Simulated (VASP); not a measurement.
These are PBE GGA, VASP's PBE PAW potentials (set 64) (plane waves; VASP) values and carry that method's errors.

VASP input:

**POSCAR**
```
Li
1
   -1.7637670000     1.7712140000     1.7261070000
    1.7637670000    -1.7712140000     1.7261070000
    1.7637670000     1.7712140000    -1.7261070000
Li
1
Direct
  0.0000000000   0.0000000000   0.0000000000
```

**INCAR**
```
ALGO = Normal
EDIFF = 1E-6
ENCUT = 520
GGA = PE
ISIF = 2
ISMEAR = 1
KGAMMA = .True.
KSPACING = 0.8
LASPH = .True.
LCHARG = .False.
LREAL = .False.
LWAVE = .False.
NELM = 100
PREC = Accurate
SIGMA = 0.1
SYSTEM = Li
```

POTCAR, in this order: Li_sv (PBE.64 set). Program: vasp_std.

Output

OSZICAR:
```
       N       E                     dE             d eps       ncg     rms          rms(c)
DAV:   1     0.378006093916E+00    0.37801E+00   -0.72568E+02   180   0.427E+02
DAV:   2    -0.161497633148E+01   -0.19930E+01   -0.19052E+01   250   0.552E+01
DAV:   3    -0.176747009043E+01   -0.15249E+00   -0.15214E+00   235   0.951E+00
DAV:   4    -0.176890375123E+01   -0.14337E-02   -0.14336E-02   225   0.123E+00
DAV:   5    -0.176891551676E+01   -0.11766E-04   -0.11765E-04   235   0.101E-01    0.273E-01
DAV:   6    -0.176770725758E+01    0.12083E-02   -0.24229E-04   280   0.117E-01    0.158E-01
DAV:   7    -0.176713362354E+01    0.57363E-03   -0.89321E-04   350   0.184E-01    0.325E-02
DAV:   8    -0.176712991761E+01    0.37059E-05   -0.20983E-05   215   0.502E-02    0.199E-02
DAV:   9    -0.176713091615E+01   -0.99854E-06   -0.55903E-06   270   0.278E-02
   1 F= -.17671309E+01 E0= -.17649240E+01  d E =-.662076E-02
```

File OUTCAR:
```
------------------------ aborting loop because EDIFF is reached ----------------------------------------
  FORCE on cell =-STRESS in cart. coord.  units (eV):
  Direction    XX          YY          ZZ          XY          YZ          ZX
  --------------------------------------------------------------------------------------
  Total        0.0681049      0.1334594     -0.3064339      0.0000000      0.0000000     -0.0000000
  in kB        5.0588154      9.9133379    -22.7618423      0.0000000      0.0000000     -0.0000000
  external PRESSURE =      -2.5965630 kB  Pullay stress =       0.0000000 kB
  volume of cell :       21.57
      direct lattice vectors                 reciprocal lattice vectors
    -1.763767000  1.771214000  1.726107000     0.000000000  0.282292258  0.289669180
     1.763767000 -1.771214000  1.726107000     0.283484156  0.000000000  0.289669180
     1.763767000  1.771214000 -1.726107000     0.283484156  0.282292258  0.000000000
 POSITION                                       TOTAL-FORCE (eV/Angst)
 -----------------------------------------------------------------------------------
      0.00000      0.00000      0.00000         0.000000      0.000000      0.000000
 -----------------------------------------------------------------------------------
    total drift:                               -0.000000     -0.000000      0.000000
  FREE ENERGIE OF THE ION-ELECTRON SYSTEM (eV)
  ---------------------------------------------------
  free  energy   TOTEN  =        -1.7671309161 eV

  energy  without entropy=       -1.7605101531  energy(sigma->0) =       -1.76492400
```
(Selected blocks of OUTCAR.)

The crystal is bcc Li with its cell strained slightly to a body-centred orthorhombic one. The cell was not relaxed at this level. The run is one of a series of settings (KGAMMA = .TRUE., KSPACING = 0.8, KPOINTS file removed against the base run), some of them coarse on purpose. Here KSPACING = 0.8 gives only a 4 × 4 × 4 mesh, too coarse for a metal: the large, uneven stress comes mostly from the mesh, not from the strain.
